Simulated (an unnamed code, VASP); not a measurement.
# SiTe2 in two plane-wave programs

One calculation is typed for both programs; each brings its own data sets. How far apart do they land? The cell is generated by rule, not measured, and may not be a known phase. The cell is taken from a series of runs on this material, whose earlier steps may have relaxed, scaled, displaced or heated it; both programs get it as it stands.

Method: plane waves, with VASP 6.6.1 beside it; PBEsol, in the unnamed code.

The structure was built from a prototype and need not be the compound's stable phase.

## 1. The starting structure

It takes space group P4_2/nmc (No. 137, tetragonal). Conventional cell: a = 4.833 Å, b = 4.833 Å, c = 6.835 Å, α = 90.00°, β = 90.00°, γ = 90.00°. Nearest to Si lie 8 Te at 2.94 to 2.98 Å. Nearest to Te lie 4 Si at 2.94 to 2.98 Å. Farther neighbours and most contacts between anions are not listed.

## 2. The unnamed code: single point, PBEsol, pair 1

The unnamed code runs on its default PAW (the set named soft_2) files.

A single point takes one fixed geometry, so differences don't come from the geometry; what else differs is listed under the comparison.

input.yaml

```yaml
crystal:
  lattice:
    - [0.0, -3.417725295, -3.417725295]
    - [0.0, 3.417725295, -3.417725295]
    - [6.83545059, 0.0, 0.0]
  atoms:
    - { symbol: Si, position: [0.5, 0.5, 0.5] }
    - { symbol: Si, position: [0.0, 0.0, 0.0] }
    - { symbol: Te, position: [0.0, 0.5, 0.7558518454] }
    - { symbol: Te, position: [0.5, 0.0, 0.2441481546] }
    - { symbol: Te, position: [1.0, 0.5, 0.2558518454] }
    - { symbol: Te, position: [0.5, 0.0, 0.7441481546] }
kpoints:
  mp_grid: { grid: [6, 6, 6] }
hamiltonian:
  xc: pbesol
scf:
  occupations: { method: methfessel_paxton, width: 0.15 }
output:
  forces: true
  stress: true
  eigenvalues: true
```

Command:

```bash
$ dft run input.yaml --threads 4 --pin off --max-ram 7168MiB --backend cpu --events-out ev --progress --plain --runs-dir out
```

Numbers of over 12 decimals in the logs are rounded to 6 here.

The log of the run:

```text
Engine: dft, aarch64-unknown-linux-gnu
Pseudopotentials: kind: paw
Pseudopotential: Si, paw, valence charge 4, recommended cutoff 420 eV (normal), Si.paw
Pseudopotential: Te, paw, valence charge 16, recommended cutoff 420 eV (normal), Te.paw
Functional definition: PBEsol
  exchange = pbesol_x
  correlation = pbesol_c
Crystal: 6 atoms, lattice volume = 159.688 Å³
Basis set: ecut = 420 eV, 3059 PW (Γ), exchange–correlation on 72×72×96 points (8 copies of the dense FFT grid, shifted against one another)
Bands: 44, of which v1, the nominal top of the filled ones, is band 36 counted from 1 (35 counted from 0)
Symmetry: 16 space group operations
Space group: P42/nmc (ITA 137), of the structure as read, at distance tolerance 5.4e-5 Å
k-points: 40 of 216
Non-local potential: Si, projectors of the file, l = 0: 2, l = 1: 2, l = 2: 2
Non-local potential: Te, projectors of the file, l = 0: 2, l = 1: 2, l = 2: 2, l = 3: 2
PAW form: soft (Blöchl's): semilocal exchange-correlation on the pseudo side does not see the compensation charge
PAW frozen core: Si, regenerated for the run's functional, and the local potential with it (the file was generated under x = pbe(κ = 0.804, μ = 0.219515), c = pbe(β = 0.066725))
PAW frozen core: Te, regenerated for the run's functional, and the local potential with it (the file was generated under x = pbe(κ = 0.804, μ = 0.219515), c = pbe(β = 0.066725))
PAW one-centre angular grid: Si, 110 points (default); XC on 64 Gauss nodes
PAW one-centre angular grid: Te, 590 points (default); XC on 64 Gauss nodes
Initial density: superposition of atomic densities (neutral atoms: chi_scale 0, normalization atom), corrected by the library's trained network
Initial wavefunctions: pseudopotential atomic-orbital guess
Functional: x = pbesol(κ = 0.804, μ = 0.123457), c = pbesol(β = 0.046)
SCF iter   1: F=—  HF=-28846.703969 eV  |F-HF|=—  |Δ(HF+E_count)|=         —  Δρ=2.61e-3  dr2=2.30e-2  ethr=1.77e-3  ⟨swp⟩=8.1  Hψ=7200  notcnv=0
preconditioner: auto → LDOS  [metal: Δε(μ)=0.007 eV  Ē_g=7.821 eV  σ=0.150 eV  W_gap=0.04  n_scr=36 (ndim 8)  ℏωp=16.6 eV  f_vac=0.027  D(μ)=6.39/eV (n_scr^D=48)  β→1.0]
SCF iter   2: F=—  HF=-28846.696855 eV  |F-HF|=—  |Δ(HF+E_count)|=   7.11e-3  S|Δr|=    0.00e0  Δρ=5.96e-4  dr2=8.26e-4  ethr=3.20e-5  ⟨swp⟩=2.0  Hψ=2671  notcnv=0  defer=1
SCF iter   3: F=—  HF=-28846.696849 eV  |F-HF|=—  |Δ(HF+E_count)|=   5.39e-6  S|Δr|=    0.00e0  Δρ=1.02e-4  dr2=2.97e-5  ethr=1.15e-6  ⟨swp⟩=2.0  Hψ=2123  notcnv=0  defer=1
SCF iter   4: F=—  HF=-28846.696843 eV  |F-HF|=—  |Δ(HF+E_count)|=   6.10e-6  S|Δr|=    0.00e0  Δρ=3.12e-5  dr2=1.43e-6  ethr=4.13e-8  ⟨swp⟩=2.0  Hψ=3128  notcnv=0  defer=1
SCF iter   5: F=—  HF=-28846.696843 eV  |F-HF|=—  |Δ(HF+E_count)|=   5.36e-7  S|Δr|=    0.00e0  Δρ=1.21e-5  dr2=2.98e-7  ethr=1.39e-10  ⟨swp⟩=10.9  Hψ=8975  notcnv=0
SCF iter   6: F=-28846.696842 eV  HF=-28846.696843 eV  |F-HF|=2.57e-8  |Δ(HF+E_count)|=   1.17e-7  S|Δr|=    0.00e0  Δρ=3.56e-6  dr2=3.10e-8  ethr=1.39e-10  ⟨swp⟩=4.9  Hψ=5697  notcnv=0
SCF 1 converged in 6 iterations: F = -28846.696842 eV  dr2 = 3.10e-8
  greatest PAW one-centre occupation: 0.998 electrons in one spin orbital (limit 2), on the Te atom at site 4 (counted from 0), in its partial waves of l = 2
SCF converged after 6 iterations
Stability not checked: this state was not tested for a lower state beside it, because cold or Methfessel-Paxton smearing, or corrected tetrahedra, fill the levels in a way that the test cannot read (fill_not_monotonic; see scf.lower_state_search)
Free energy (F): -28846.696842 eV
Harris-Foulkes:  -28846.696843 eV  (|F-HF|=2.57e-8)
Internal energy: -28846.681997 eV  (E = F + TS)
E sigma→0 (E₀):  -28846.693131 eV
Entropy (-TS):   -0.014845 eV (-2.474 meV/atom)
Fermi energy:    9.470022 eV
--- Per-component energies (eV) ---
  E_band       = -980.092869
  E_kinetic    = 800.334014
  E_local      = -5080.433020  (includes V_loc(G=0)·N_el)
  E_nonlocal   = -1179.825286
  E_hartree    = 3256.289150
  E_xc         = -603.494020
  E_vxc        = -510.775709  (∫ρ·V_xc dr)
  E_paw        = -19333.374515  (= ΣΔE_a)
  E_vpaw       = -1521.986851  (= ΣTr[D̂ρ^β])
  E_aug_tail   = -0.000745  (compensation charges beyond the density's cutoff)
  E_ewald      = -6707.739957
  E_core_change = 1.562382  (= ΣΔE_core)
  E_smearing   = -0.014845  (= −TS)
  E_closure    = -0.000000  (closes the sum)
  Σ components = -28846.696842   (vs F -28846.696842, Δ=0.00e0)
--- Forces (eV/Å), atoms counted from 1 ---
  atom   1  Si     0.00000000     0.00000000     0.00000000
  atom   2  Si     0.00000000     0.00000000    -0.00000000
  atom   3  Te     0.11903080     0.00000000     0.00000000
  atom   4  Te    -0.11903080     0.00000000     0.00000000
  atom   5  Te     0.11903080     0.00000000     0.00000000
  atom   6  Te    -0.11903080     0.00000000     0.00000000
  max |Σ_I F_I| component: 2.78e-17 eV/Å
--- Stress (GPa, compression-positive) ---
       -0.580553      -0.000000       0.000000
       -0.000000       0.268108       0.000000
        0.000000      -0.000000       0.268108
  P = ⅓ Tr σ = -0.0148 GPa (-0.148 kbar)
--- Band table (eV; the first three rows and the last of 40) ---
  k-point 0: bands = [... 32 lower, 7.4528, 7.4528, 7.4684, 10.2202, 10.2202, 10.9368, 10.9523, 10.9523, ... 4 higher]
  k-point 1: bands = [... 32 lower, 7.7017, 7.7524, 7.7524, 10.0206, 10.0206, 10.4643, 10.8788, 11.1260, ... 4 higher]
  k-point 2: bands = [... 32 lower, 7.9429, 8.3210, 8.3210, 9.5428, 9.5428, 9.6066, 9.9785, 10.7072, ... 4 higher]
  k-point 39: bands = [... 32 lower, 8.3474, 8.3474, 10.4775, 10.4775, 11.0030, 11.0030, 11.0369, 11.0369, ... 4 higher]
```

Wall time 3.9 s (4 threads of Arm Neoverse V2, shared host).

The run ends at a pressure of -0.01 GPa, with forces up to 0.12 eV/Å.

## 3. VASP: single point, PBEsol, pair 1

The same cell, functional, mesh and smearing now go to VASP, with its own data sets.

Lines of VASP's logs that name or quote its potential files are left out.

INCAR

```
SYSTEM = SiTe2
PREC = Accurate
ENCUT = 500
EDIFF = 1E-06
NELM = 120
ISMEAR = 1
SIGMA = 0.15
LREAL = .FALSE.
ALGO = Normal
GGA = PS
NBANDS = 22
LORBIT = 11
LWAVE = .FALSE.
LCHARG = .FALSE.
ISIF = 2
LASPH = .TRUE.
GGA_COMPAT = .FALSE.
KPAR = 2
```

POSCAR

```
SiTe2
1.0
    0.0000000000     -3.4177252950     -3.4177252950
    0.0000000000      3.4177252950     -3.4177252950
    6.8354505900      0.0000000000      0.0000000000
Si Te
2 4
Direct
    0.5000000000      0.5000000000      0.5000000000
    0.0000000000      0.0000000000      0.0000000000
    0.0000000000      0.5000000000      0.7558518454
    0.5000000000      0.0000000000      0.2441481546
    0.0000000000      0.5000000000      0.2558518454
    0.5000000000      0.0000000000      0.7441481546
```

KPOINTS

```
Automatic mesh
0
Gamma
6 6 6
0 0 0
```

The projector-augmented-wave data sets are Si and Te (PBE family, release 64).

Command:

```bash
$ mpirun -np 2 vasp_std
```

The log of the run:

```text
[banner, memory and clock lines left out]
running    2 mpi-ranks, on    1 nodes
 distrk:  each k-point on    1 cores,    2 groups
 distr:  one band on    1 cores,    1 groups

 POSCAR found type information on POSCAR SiTe
 POSCAR found :  2 types and       6 ions
|                                                                             |
|               ----> ADVICE to this user running VASP <----                  |
|                                                                             |
|     You enforced a specific xc type in the INCAR file but a different       |
|     [... a line on the potential file left out ...]
|     I HOPE YOU KNOW WHAT YOU ARE DOING!                                     |
|                                                                             |

 LDA part: xc-table for (Slater+PW92), standard interpolation
 POSCAR, INCAR and KPOINTS ok, starting setup
 FFT: planning ... GRIDC
 FFT: planning ... GRID_SOFT
 FFT: planning ... GRID
 WAVECAR not read
 entering main loop
       N       E                     dE             d eps       ncg     rms          rms(c)
DAV:   1     0.124531492097E+03    0.12453E+03   -0.11590E+04  1760   0.114E+03
DAV:   2    -0.129216471197E+02   -0.13745E+03   -0.13029E+03  2286   0.168E+02
DAV:   3    -0.230689837257E+02   -0.10147E+02   -0.98083E+01  2206   0.464E+01
DAV:   4    -0.233519871530E+02   -0.28300E+00   -0.28160E+00  2256   0.871E+00
DAV:   5    -0.233601639604E+02   -0.81768E-02   -0.81733E-02  2478   0.141E+00    0.147E+01
DAV:   6    -0.232880254894E+02    0.72138E-01   -0.85797E-02  2094   0.126E+00    0.876E+00
DAV:   7    -0.232677106637E+02    0.20315E-01   -0.60167E-02  2210   0.107E+00    0.819E-01
DAV:   8    -0.232662150981E+02    0.14956E-02   -0.66802E-03  2082   0.418E-01    0.365E-01
DAV:   9    -0.232662604150E+02   -0.45317E-04   -0.86825E-04  2104   0.129E-01    0.221E-01
DAV:  10    -0.232662446651E+02    0.15750E-04   -0.35702E-05  2042   0.317E-02    0.432E-02
DAV:  11    -0.232662459331E+02   -0.12679E-05   -0.35606E-06  1990   0.997E-03    0.261E-02
DAV:  12    -0.232662461684E+02   -0.23531E-06   -0.34407E-07  1246   0.268E-03
   1 F= -.23266246E+02 E0= -.23261300E+02  d E =-.148391E-01
```

Parts of OUTCAR (step 3):

```text
ion  position               nearest neighbor table
   1  0.500  0.500  0.500-   5 2.94   6 2.94   6 2.94   5 2.94   4 2.98   3 2.98   3 2.98   4 2.98

  LATTYP: Found a simple tetragonal cell.
 ALAT       =     4.8333934647
 C/A-ratio  =     1.4142135624

 Subroutine GETGRP returns: Found 16 space group operations
 (whereof  8 operations were pure point group operations)

The static configuration has the point symmetry D_2d.
 The point group associated with its full space group is D_4h.

 Found     40 irreducible k-points:

   k-points           NKPTS =     40   k-points in BZ     NKDIM =     40   number of bands    NBANDS=     22

   dimension x,y,z NGX =    36 NGY =   36 NGZ =   50
   dimension x,y,z NGXF=    72 NGYF=   72 NGZF=  100

   ENCUT  =  500.0 eV  36.75 Ry    6.06 a.u.   8.81  8.81 12.46*2*pi/ulx,y,z

   NELECT =      32.0000    total number of electrons

 k-points in reciprocal lattice and weights: Automatic mesh
   0.00000000  0.00000000  0.00000000       0.005
   0.16666667  0.00000000  0.00000000       0.019
   0.33333333  0.00000000  0.00000000       0.019
   0.50000000  0.00000000  0.00000000       0.009
   0.16666667  0.16666667  0.00000000       0.019
   0.33333333  0.16666667  0.00000000       0.037
   0.50000000  0.16666667  0.00000000       0.019
   0.33333333  0.33333333  0.00000000       0.019
   0.50000000  0.33333333  0.00000000       0.019
[...]
0.50000000  0.33333333  0.50000000       0.019
   0.50000000  0.50000000  0.50000000       0.005

 average (electrostatic) potential at core
       1 -82.8140       2 -82.8140       3 -87.6672       4 -87.6672       5 -87.6672
       6 -87.6672

 E-fermi :   6.9839

 k-point     1 :       0.0000    0.0000    0.0000
  band No.  band energies     occupation
    ...
     11       3.4830      2.00000
     12       4.5261      2.00000
     13       4.9625      2.00000
     14       4.9625      2.00000
     15       4.9781      2.00000
     16       7.7360     -0.00000
     17       7.7360     -0.00000
     18       8.4470     -0.00000
     19       8.4626     -0.00000
     20       8.4626     -0.00000
    ...

 k-point     2 :       0.1667    0.0000    0.0000
  band No.  band energies     occupation
    ...
     12       4.6561      2.00000
     13       5.1040      2.00000
     14       5.5516      2.00000
     15       5.9302      2.00000
     16       6.5974      2.00163
     17       7.1842     -0.06770
     18       8.1853     -0.00000
     19       8.2088     -0.00000
     20       8.8061     -0.00000
     21       8.8226     -0.00000
    ...

 k-point     3 :       0.3333    0.0000    0.0000
  band No.  band energies     occupation
    ...
     13       5.2193      2.00000
     14       6.0874      2.00000
     15       6.3048      2.00000
     16       6.5492      2.00033
     17       6.6110      2.00246
     18       8.1703     -0.00000
     19       8.2612     -0.00000
     20       8.8332     -0.00000
     21       9.1756     -0.00000
     22       9.4474     -0.00000

  Total       -0.5228030      0.3281865      0.3281865      0.0000000      0.0000000      0.0000000
  in kB       -5.2453834      3.2927583      3.2927583      0.0000000      0.0000000      0.0000000
  external PRESSURE =       0.4467110 kB  Pullay stress =       0.0000000 kB

  energy-cutoff  :      500.00
  volume of cell :      159.69
      direct lattice vectors                 reciprocal lattice vectors
     0.000000000 -3.417725295 -3.417725295     0.000000000 -0.146296135 -0.146296135
     0.000000000  3.417725295 -3.417725295     0.000000000  0.146296135 -0.146296135
     6.835450590  0.000000000  0.000000000     0.146296135  0.000000000  0.000000000

 POSITION                                       TOTAL-FORCE (eV/Angst)
 -----------------------------------------------------------------------------------
      3.41773      0.00000     -3.41773         0.000000     -0.000000     -0.000000
      0.00000      0.00000      0.00000         0.000000     -0.000000      0.000000
      5.16659      1.70886     -1.70886         0.118783      0.000000     -0.000000
      1.66886     -1.70886     -1.70886        -0.118783      0.000000     -0.000000
      1.74886      1.70886     -1.70886         0.118783      0.000000      0.000000
      5.08659     -1.70886     -1.70886        -0.118783      0.000000      0.000000
 -----------------------------------------------------------------------------------
    total drift:                                0.000000     -0.000000      0.000000

  FREE ENERGIE OF THE ION-ELECTRON SYSTEM (eV)
  ---------------------------------------------------
  free  energy   TOTEN  =       -23.2662461684 eV

  energy  without entropy=      -23.2514070243  energy(sigma->0) =      -23.26129979

 total charge
# of ion       s       p       d       tot
------------------------------------------
    1        0.939   0.565   0.000   1.504
    2        0.939   0.565   0.000   1.504
    3        1.429   1.810   0.053   3.292
    4        1.429   1.810   0.053   3.292
    5        1.429   1.810   0.053   3.292
    6        1.429   1.810   0.053   3.292
--------------------------------------------------
tot          7.595   8.369   0.211  16.175

[... 3 further parts left out ...]
```

The k-mesh is coarse for a metal.

The run ends at a pressure of 0.04 GPa, with forces up to 0.12 eV/Å.

## 4. Side by side

Known differences besides the potentials themselves: the data sets hold 72 valence electrons in the unnamed code (on its default PAW (the set named soft_2) files) and 32 in VASP; the cutoff is 420 eV in the unnamed code and 500 eV in VASP; the unnamed code makes its cores anew for this functional, VASP keeps those of its PBE data sets. Total energies have different zeros and are not compared.

Both answers:

| quantity | unnamed code | VASP | difference |
| --- | --- | --- | --- |
| pressure (GPa) | -0.01 | 0.04 | -0.06 |

Forces (eV/Å; atoms numbered as in POSCAR):

| atom | unnamed code x, y, z | VASP x, y, z |
| --- | --- | --- |
| Si1 | 0.000, 0.000, 0.000 | 0.000, 0.000, 0.000 |
| Si2 | 0.000, 0.000, 0.000 | 0.000, 0.000, 0.000 |
| Te3 | 0.119, 0.000, 0.000 | 0.119, 0.000, 0.000 |
| Te4 | -0.119, 0.000, 0.000 | -0.119, 0.000, 0.000 |
| Te5 | 0.119, 0.000, 0.000 | 0.119, 0.000, 0.000 |
| Te6 | -0.119, 0.000, 0.000 | -0.119, 0.000, 0.000 |

The forces differ by 0.1 meV/Å r.m.s., which is 0.2 % of the r.m.s. force of 0.056 eV/Å (both taken over all components).

## 5. VASP: single point, PBEsol, pair 2

With cell and atoms fixed, the geometry can't cause a difference; cores, projectors, grids and the points listed under the comparison can.

INCAR is that of step 3.

POSCAR

```
SiTe2
1.0
    0.0000000000     -3.4177252950     -3.4177252950
    0.0000000000      3.4177252950     -3.4177252950
    6.8354505900      0.0000000000      0.0000000000
Si Te
2 4
Direct
    0.5000000000      0.5000000000      0.5000000000
    0.0000000000      0.0000000000      0.0000000000
    0.0000000000      0.5000000000      0.7617036908
    0.5000000000      0.0000000000      0.2382963092
    0.0000000000      0.5000000000      0.2617036908
    0.5000000000      0.0000000000      0.7382963092
```

KPOINTS is that of step 3.

Command:

```bash
$ mpirun -np 2 vasp_std
```

The log of the run:

```text
[banner, memory and clock lines left out]
running    2 mpi-ranks, on    1 nodes
[...]
[... a notice as in an earlier step ...]

 LDA part: xc-table for (Slater+PW92), standard interpolation
 POSCAR, INCAR and KPOINTS ok, starting setup
[...]
entering main loop
       N       E                     dE             d eps       ncg     rms          rms(c)
DAV:   1     0.124537541924E+03    0.12454E+03   -0.11590E+04  1760   0.114E+03
DAV:   2    -0.129791153559E+02   -0.13752E+03   -0.13035E+03  2292   0.168E+02
DAV:   3    -0.230983883618E+02   -0.10119E+02   -0.97854E+01  2192   0.464E+01
DAV:   4    -0.233807211841E+02   -0.28233E+00   -0.28097E+00  2270   0.871E+00
[...]
DAV:  10    -0.232951166456E+02    0.16930E-04   -0.38905E-05  2042   0.327E-02    0.416E-02
DAV:  11    -0.232951179397E+02   -0.12941E-05   -0.36707E-06  2008   0.103E-02    0.253E-02
DAV:  12    -0.232951181841E+02   -0.24440E-06   -0.37542E-07  1228   0.280E-03
   1 F= -.23295118E+02 E0= -.23291111E+02  d E =-.120211E-01
```

OUTCAR, selected parts (step 5):

```text
  Total       -0.6933600      0.3445191      0.3445191      0.0000000      0.0000000      0.0000000
  in kB       -6.9566146      3.4566268      3.4566268      0.0000000      0.0000000      0.0000000
  external PRESSURE =      -0.0144537 kB  Pullay stress =       0.0000000 kB

 POSITION                                       TOTAL-FORCE (eV/Angst)
 -----------------------------------------------------------------------------------
      3.41773      0.00000     -3.41773         0.000000     -0.000000     -0.000000
      0.00000      0.00000      0.00000         0.000000      0.000000      0.000000
      5.20659      1.70886     -1.70886         0.241211     -0.000000      0.000000
      1.62886     -1.70886     -1.70886        -0.241211      0.000000     -0.000000
      1.78886      1.70886     -1.70886         0.241211      0.000000      0.000000
      5.04659     -1.70886     -1.70886        -0.241211     -0.000000     -0.000000
 -----------------------------------------------------------------------------------
    total drift:                                0.000000      0.000000      0.000000

  FREE ENERGIE OF THE ION-ELECTRON SYSTEM (eV)
  ---------------------------------------------------
  free  energy   TOTEN  =       -23.2951181841 eV

  energy  without entropy=      -23.2830970832  energy(sigma->0) =      -23.29111115

[... 2 parts as in an earlier step ...]

[... 1 further part left out ...]
[key lines of the parts left out:]
E-fermi :   6.9778
```

The run ends at a pressure of 0.00 GPa, with forces up to 0.24 eV/Å.

[end of part 1 of 2]

[Lines on the potential files, build, host, timing and source positions are cut from VASP's logs without a mark.]

[Logs are printed without paths, hosts, clocks, repeated set-up lines and the standing remarks that a program may print on its own settings, such as how far it seeks lower states.]

[Hosts, paths, dates, database ids (printed as entryN), source tags and the programs' standing remarks are cut or masked in the printed files.]

[VASP runs that did not converge can be left out without a line of their own.]
